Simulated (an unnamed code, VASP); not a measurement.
## Two plane-wave programs on TiGe

```xyz
2
Lattice="0.0000 2.8808 2.8808 2.8808 0.0000 2.8808 2.8808 2.8808 0.0000" Properties=species:S:1:pos:R:3 pbc="T T T"
Ti    0.0000    0.0000    0.0000
Ge    1.4404    1.4404    1.4404
```

The cell comes from a database or a generator and needn't be the stable form of this composition.

Alike in both runs: functional PBEsol; k mesh 10 × 10 × 10; occupations gaussian, width 0.01 eV; no spin polarisation.

The unnamed code relaxed the structure, and its values are those at the end. VASP's run is a single point on that final structure, the one shown.

|  | VASP | unnamed code |
| --- | --- | --- |
| version | VASP 6.6.1 | unnamed code |
| potentials or method | VASP PAW PBE potentials, release 64 (Ti_sv, Ge_d) | scalar-relativistic, plane waves, PAW |
| plane-wave cutoff (eV) | 520 | 420 |
| valence electrons in the cell | 26 | 26 |

|  | VASP | unnamed code | unnamed code less VASP |
| --- | --- | --- | --- |
| gap on the k mesh at the Fermi level (eV) | 0.15 | 0.15 | -0.002 |
| least direct gap on the mesh (eV) | 0.15 | 0.15 | -0.002 |
| pressure (GPa) | 0.1 | 0.0 | -0.10 |

Caveats: the PAW data sets were made with another functional, which shifts forces and pressure a little (VASP). PBEsol gaps usually lie below the measured ones, often by a third to a half. A k mesh can miss the band edges.
